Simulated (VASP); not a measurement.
Method: PBE GGA, VASP's PBE PAW potentials (set 64) (plane waves; VASP 6.6.1).

VASP input:

### POSCAR
```
Cu3Au(111) slab
1.0
  5.3459400084   0.0000000000   0.0000000000
 -2.6729695002   4.6297194613   0.0000000000
  0.0000000000   0.0000000000  26.0329558375
Cu Au
15 5
Cartesian
  4.0094524173   0.7716214535   8.6515322135
  2.6729676672   3.0864811841   8.6515322135
  1.3364824131   0.7716214535   8.6515322135
 -1.3364819091   3.8580980078  10.8340050661
  0.0000028410   1.5432382772  10.8340050661
  1.3364880951   3.8580980078  10.8340050661
  1.3364852541   2.3148597306  13.0164779188
  2.6729700042   0.0000000000  13.0164779188
 -1.3364847501   2.3148597306  13.0164779188
  4.0094524173   0.7716214535  15.1989507714
  2.6729676672   3.0864811841  15.1989507714
  1.3364824131   0.7716214535  15.1989507714
 -1.3364819091   3.8580980078  17.3814236240
  0.0000028410   1.5432382772  17.3814236240
  1.3364880951   3.8580980078  17.3814236240
 -0.0000023370   3.0864811841   8.6515322135
  2.6729728452   1.5432382772  10.8340050661
  0.0000000000   0.0000000000  13.0164779188
 -0.0000023370   3.0864811841  15.1989507714
  2.6729728452   1.5432382772  17.3814236240
```

**KPOINTS**
```
Regular mesh
0
Gamma
  6 6 1
0 0 0
```

INCAR:
```
# general
SYSTEM =Cu3Au(111) slab
PREC   =Normal
ENCUT  =400
LREAL  =Auto
LASPH  =.TRUE.   # aspherical one-centre terms

# electronic loop
EDIFF  =1E-5   # SCF stop (eV)
NELM   =100
NELMIN =4
ALGO   =Normal   # blocked Davidson
LMAXMIX=6   # l cut-off of mixed one-centre charges

# smearing
ISMEAR =1
SIGMA  =0.1

# functional
GGA    =PE

# ions
IBRION =2   # conjugate gradients
NSW    =50
ISIF   =2
EDIFFG =-0.03   # ionic stop

# output
LWAVE  =.TRUE.
LCHARG =.FALSE.

# other
LDIPOL =.TRUE.
IDIPOL =3
DIPOL  =0.5 0.5 0.5
```

POTCAR, in this order: Cu Au (PBE.64 set). Program: vasp_std.

The resulting files:

### OSZICAR
```
       N       E                     dE             d eps       ncg     rms          rms(c)
DAV:   1     0.213349560977E+04    0.21335E+04   -0.79568E+04  1848   0.165E+03
DAV:   2     0.308118456091E+03   -0.18254E+04   -0.17194E+04  1884   0.427E+02
DAV:   3    -0.403203934228E+02   -0.34844E+03   -0.31033E+03  2008   0.225E+02
DAV:   4    -0.807338328297E+02   -0.40413E+02   -0.38902E+02  2796   0.816E+01
DAV:   5    -0.816533379832E+02   -0.91951E+00   -0.91630E+00  2592   0.164E+01    0.326E+01
DAV:   6    -0.763430227917E+02    0.53103E+01   -0.14129E+02  2280   0.121E+02    0.180E+01
DAV:   7    -0.693372027503E+02    0.70058E+01   -0.36341E+01  2208   0.101E+02    0.886E+00
DAV:   8    -0.700781252711E+02   -0.74092E+00   -0.79156E+00  2704   0.518E+01    0.909E+00
DAV:   9    -0.695223934202E+02    0.55573E+00   -0.18073E+00  2416   0.336E+01    0.480E+00
DAV:  10    -0.696130281678E+02   -0.90635E-01   -0.21207E+00  2836   0.199E+01    0.345E+00
DAV:  11    -0.694525612034E+02    0.16047E+00   -0.66475E-01  2472   0.141E+01    0.130E+00
DAV:  12    -0.694496746857E+02    0.28865E-02   -0.17073E-01  2784   0.460E+00    0.210E-01
DAV:  13    -0.694513517340E+02   -0.16770E-02   -0.26854E-02  2324   0.187E+00    0.241E-01
DAV:  14    -0.694510190361E+02    0.33270E-03   -0.61068E-03  2136   0.984E-01    0.621E-02
DAV:  15    -0.694510482961E+02   -0.29260E-04   -0.82701E-04  2564   0.216E-01    0.701E-02
DAV:  16    -0.694511559749E+02   -0.10768E-03   -0.33264E-04  2696   0.231E-01    0.476E-02
DAV:  17    -0.694513496440E+02   -0.19367E-03   -0.11409E-04  2120   0.126E-01    0.202E-02
DAV:  18    -0.694514748455E+02   -0.12520E-03   -0.20747E-05  1288   0.577E-02    0.124E-02
DAV:  19    -0.694517169285E+02   -0.24208E-03   -0.74567E-05  2088   0.684E-02    0.170E-02
DAV:  20    -0.694517508097E+02   -0.33881E-04   -0.94872E-06  1276   0.214E-02    0.133E-02
DAV:  21    -0.694518129815E+02   -0.62172E-04   -0.26354E-05  1352   0.316E-02    0.766E-03
DAV:  22    -0.694518259760E+02   -0.12994E-04   -0.52830E-06  1204   0.197E-02    0.280E-03
DAV:  23    -0.694518412400E+02   -0.15264E-04   -0.37435E-06  1160   0.109E-02    0.259E-03
DAV:  24    -0.694518461091E+02   -0.48691E-05   -0.88052E-07  1164   0.110E-02
   1 F= -.69451846E+02 E0= -.69449949E+02  d E =-.694518E+02
       N       E                     dE             d eps       ncg     rms          rms(c)
DAV:   1    -0.694560280339E+02   -0.41868E-02   -0.83409E+00  1900   0.776E+00    0.281E-01
DAV:   2    -0.694779433895E+02   -0.21915E-01   -0.23081E-01  2820   0.316E+00    0.356E-01
DAV:   3    -0.694768744095E+02    0.10690E-02   -0.10139E-02  2208   0.175E+00    0.186E-01
DAV:   4    -0.694767566479E+02    0.11776E-03   -0.20133E-03  2440   0.802E-01    0.151E-01
DAV:   5    -0.694765617992E+02    0.19485E-03   -0.73312E-04  2372   0.576E-01    0.989E-02
DAV:   6    -0.694764897241E+02    0.72075E-04   -0.85555E-04  2980   0.486E-01    0.511E-02
DAV:   7    -0.694764652128E+02    0.24511E-04   -0.25699E-04  2124   0.373E-01    0.172E-02
DAV:   8    -0.694764702771E+02   -0.50643E-05   -0.11780E-04  1788   0.996E-02    0.193E-02
DAV:   9    -0.694764652420E+02    0.50351E-05   -0.16934E-05  1152   0.536E-02
   2 F= -.69476465E+02 E0= -.69474889E+02  d E =-.246191E-01
       N       E                     dE             d eps       ncg     rms          rms(c)
DAV:   1    -0.693762007972E+02    0.10027E+00   -0.43515E+01  1904   0.179E+01    0.701E-01
DAV:   2    -0.695078080818E+02   -0.13161E+00   -0.13960E+00  2816   0.755E+00    0.849E-01
DAV:   3    -0.695005238349E+02    0.72842E-02   -0.52363E-02  2224   0.451E+00    0.437E-01
DAV:   4    -0.694998790322E+02    0.64480E-03   -0.12381E-02  2564   0.189E+00    0.356E-01
DAV:   5    -0.694988143351E+02    0.10647E-02   -0.43143E-03  2388   0.123E+00    0.243E-01
DAV:   6    -0.694982489635E+02    0.56537E-03   -0.49645E-03  2888   0.100E+00    0.112E-01
DAV:   7    -0.694981566646E+02    0.92299E-04   -0.13993E-03  2256   0.850E-01    0.434E-02
DAV:   8    -0.694981718896E+02   -0.15225E-04   -0.54397E-04  2228   0.247E-01    0.391E-02
DAV:   9    -0.694981461540E+02    0.25736E-04   -0.13740E-04  2184   0.153E-01    0.672E-03
DAV:  10    -0.694981467204E+02   -0.56640E-06   -0.13919E-05  1080   0.429E-02
   3 F= -.69498147E+02 E0= -.69496964E+02  d E =-.463006E-01
       N       E                     dE             d eps       ncg     rms          rms(c)
DAV:   1    -0.694950437625E+02    0.31024E-02   -0.48507E+00  1924   0.614E+00    0.213E-01
DAV:   2    -0.695060277052E+02   -0.10984E-01   -0.11499E-01  2804   0.253E+00    0.274E-01
DAV:   3    -0.695054825536E+02    0.54515E-03   -0.82105E-03  2048   0.181E+00    0.135E-01
DAV:   4    -0.695054286906E+02    0.53863E-04   -0.13803E-03  2408   0.565E-01    0.106E-01
DAV:   5    -0.695053520538E+02    0.76637E-04   -0.46378E-04  2184   0.271E-01    0.707E-02
DAV:   6    -0.695053075871E+02    0.44467E-04   -0.43035E-04  2696   0.158E-01    0.188E-02
DAV:   7    -0.695053049024E+02    0.26847E-05   -0.37102E-05  1680   0.136E-01
   4 F= -.69505305E+02 E0= -.69504158E+02  d E =-.715818E-02
       N       E                     dE             d eps       ncg     rms          rms(c)
DAV:   1    -0.694859859552E+02    0.19322E-01   -0.10175E+01  1924   0.891E+00    0.326E-01
DAV:   2    -0.695100118095E+02   -0.24026E-01   -0.25348E-01  2836   0.368E+00    0.406E-01
DAV:   3    -0.695086821562E+02    0.13297E-02   -0.17294E-02  2068   0.263E+00    0.202E-01
DAV:   4    -0.695085368581E+02    0.14530E-03   -0.30282E-03  2528   0.870E-01    0.155E-01
DAV:   5    -0.695083640640E+02    0.17279E-03   -0.95268E-04  2216   0.399E-01    0.107E-01
DAV:   6    -0.695082448655E+02    0.11920E-03   -0.98075E-04  2696   0.236E-01    0.291E-02
DAV:   7    -0.695082385973E+02    0.62681E-05   -0.88943E-05  1920   0.176E-01
   5 F= -.69508239E+02 E0= -.69507125E+02  d E =-.100919E-01
       N       E                     dE             d eps       ncg     rms          rms(c)
DAV:   1    -0.695078893780E+02    0.35549E-03   -0.22028E-01  1924   0.131E+00    0.383E-02
DAV:   2    -0.695083877644E+02   -0.49839E-03   -0.51071E-03  2768   0.559E-01    0.597E-02
DAV:   3    -0.695083559037E+02    0.31861E-04   -0.26296E-04  2036   0.347E-01    0.275E-02
DAV:   4    -0.695083549916E+02    0.91213E-06   -0.53242E-05  1704   0.725E-02
   6 F= -.69508355E+02 E0= -.69507244E+02  d E =-.102083E-01
       N       E                     dE             d eps       ncg     rms          rms(c)
DAV:   1    -0.695083651190E+02   -0.92152E-05   -0.58370E-01  1928   0.216E+00    0.556E-02
DAV:   2    -0.695092751701E+02   -0.91005E-03   -0.96256E-03  2776   0.604E-01    0.664E-02
DAV:   3    -0.695092440855E+02    0.31085E-04   -0.33416E-04  2004   0.337E-01    0.385E-02
DAV:   4    -0.695092380978E+02    0.59877E-05   -0.67309E-05  1820   0.180E-01
   7 F= -.69509238E+02 E0= -.69508144E+02  d E =-.883106E-03
```

OUTCAR:
```
------------------------ aborting loop because EDIFF is reached ----------------------------------------
  FORCE on cell =-STRESS in cart. coord.  units (eV):
  Direction    XX          YY          ZZ          XY          YZ          ZX
  --------------------------------------------------------------------------------------
  Total       -6.4563929     -6.4563918     -1.8103011     -0.0000007     -0.0000000     -0.0000000
  in kB      -16.0545558    -16.0545531     -4.5015197     -0.0000017     -0.0000000     -0.0000000
  external PRESSURE =     -12.2035429 kB  Pullay stress =       0.0000000 kB
  volume of cell :      644.32
      direct lattice vectors                 reciprocal lattice vectors
     5.345940008  0.000000000  0.000000000     0.187057842  0.107997884  0.000000000
    -2.672969500  4.629719461  0.000000000     0.000000000  0.215995809  0.000000000
     0.000000000  0.000000000 26.032955838     0.000000000  0.000000000  0.038412849
 POSITION                                       TOTAL-FORCE (eV/Angst)
 -----------------------------------------------------------------------------------
      4.04908      0.74874      8.68029        -0.008063      0.004655      0.012657
      2.67297      3.13224      8.68029        -0.000000     -0.009311      0.012657
      1.29685      0.74874      8.68029         0.008063      0.004655      0.012657
     -1.33578      3.85769     10.82948         0.009547     -0.005512      0.011811
      0.00000      1.54405     10.82948         0.000000      0.011024      0.011811
      1.33578      3.85769     10.82948        -0.009547     -0.005512      0.011811
      1.33649      2.31486     13.01648         0.000000      0.000000      0.000000
      2.67297      0.00000     13.01648         0.000000      0.000000      0.000000
     -1.33648      2.31486     13.01648         0.000000      0.000000      0.000000
      4.00875      0.77203     15.20347        -0.009547      0.005512     -0.011811
      2.67297      3.08567     15.20347        -0.000000     -0.011024     -0.011811
      1.33719      0.77203     15.20347         0.009547      0.005512     -0.011811
     -1.37611      3.88098     17.35267         0.008063     -0.004655     -0.012657
      0.00000      1.49748     17.35267         0.000000      0.009311     -0.012657
      1.37612      3.88098     17.35267        -0.008063     -0.004655     -0.012657
     -0.00000      3.08648      8.59218         0.000000      0.000000      0.002399
      2.67297      1.54324     10.84594         0.000000      0.000000      0.020279
      0.00000      0.00000     13.01648         0.000000      0.000000      0.000000
     -0.00000      3.08648     15.18701         0.000000      0.000000     -0.020279
      2.67297      1.54324     17.44078         0.000000      0.000000     -0.002399
 -----------------------------------------------------------------------------------
    total drift:                                0.000000      0.000000      0.000000
  FREE ENERGIE OF THE ION-ELECTRON SYSTEM (eV)
  ---------------------------------------------------
  free  energy   TOTEN  =       -69.5092380978 eV

  energy  without entropy=      -69.5059569019  energy(sigma->0) =      -69.50814437

 reached required accuracy - stopping structural energy minimisation
```
(Selected blocks of OUTCAR.)

File CONTCAR:
```
Cu3Au(111) slab
   1.00000000000000
     5.3459400084000004    0.0000000000000000    0.0000000000000000
    -2.6729695001999998    4.6297194612999997    0.0000000000000000
     0.0000000000000000    0.0000000000000000   26.0329558375000012
  Cu              Au
    15     5
Direct
     0.8382751912155688    0.1617248087844312    0.3334346027286157
     0.8382751912155688    0.6765513824311279    0.3334346027286157
     0.3234486175688721    0.1617248087844312    0.3334346027286157
     0.1667550166830561    0.8332449833169439    0.4159912301692852
     0.1667550166830561    0.3335090333661218    0.4159912301692852
     0.6664909666338783    0.8332449833169439    0.4159912301692852
     0.5000000000000000    0.5000000000000000    0.5000000000000000
     0.5000000000000000    0.0000000000000000    0.5000000000000000
     0.0000000000000000    0.5000000000000000    0.5000000000000000
     0.8332449833169439    0.1667550166830561    0.5840087698307148
     0.8332449833169439    0.6664909666338783    0.5840087698307148
     0.3335090333661218    0.1667550166830561    0.5840087698307148
     0.1617248087844312    0.8382751912155688    0.6665653972713845
     0.1617248087844312    0.3234486175688721    0.6665653972713845
     0.6765513824311279    0.8382751912155688    0.6665653972713845
     0.3333330000000032    0.6666669999999968    0.3300499970699525
     0.6666669999999968    0.3333330000000032    0.4166234964313976
     0.0000000000000000    0.0000000000000000    0.5000000000000000
     0.3333330000000032    0.6666669999999968    0.5833765035686024
     0.6666669999999968    0.3333330000000032    0.6699500029300475
```

**OUTCAR**
```
 val. band max:        0.4749889920   @ k =   0.3333   0.1667   0.0000

 cond. band min:       0.5690425976   @ k =   0.1667   0.1667   0.0000


 Fermi energy:         0.4939197251

 k-point     1 :       0.0000    0.0000    0.0000
  band No.  band energies     occupation
      1      -8.5504      2.00000
      2      -7.7042      2.00000
      3      -6.4900      2.00000
      4      -5.6199      2.00000
      5      -5.5618      2.00000
      6      -5.5420      2.00000
      7      -5.5420      2.00000
      8      -5.4686      2.00000
      9      -5.4686      2.00000
     10      -5.2316      2.00000
     11      -5.2316      2.00000
     12      -4.9642      2.00000
     13      -4.9642      2.00000
     14      -4.8329      2.00000
     15      -4.8329      2.00000
     16      -4.7059      2.00000
     17      -4.6413      2.00000
     18      -4.6413      2.00000
     19      -4.5009      2.00000
     20      -4.4415      2.00000
     21      -4.4415      2.00000
     22      -4.3912      2.00000
     23      -4.1071      2.00000
     24      -4.1071      2.00000
     25      -4.0345      2.00000
     26      -3.8401      2.00000
     27      -3.7143      2.00000
     28      -3.6855      2.00000
     29      -3.6855      2.00000
     30      -3.6282      2.00000
     31      -3.6282      2.00000
     32      -3.5073      2.00000
     33      -3.3521      2.00000
     34      -2.9428      2.00000
     35      -2.6753      2.00000
     36      -2.6014      2.00000
     37      -2.5607      2.00000
     38      -2.4874      2.00000
     39      -2.4800      2.00000
     40      -2.4800      2.00000
     41      -2.3988      2.00000
     42      -2.3988      2.00000
     43      -2.3786      2.00000
     44      -2.3786      2.00000
     45      -2.2601      2.00000
     46      -2.2601      2.00000
     47      -2.2009      2.00000
     48      -2.2009      2.00000
     49      -2.1971      2.00000
     50      -2.1742      2.00000
     51      -2.1523      2.00000
...
```

Unless said otherwise, spin-orbit coupling is left out, though it shifts the bands of the heavy elements here.

The cell is a thin slab with vacuum, built from Cu3Au (L1_2): (111) face.
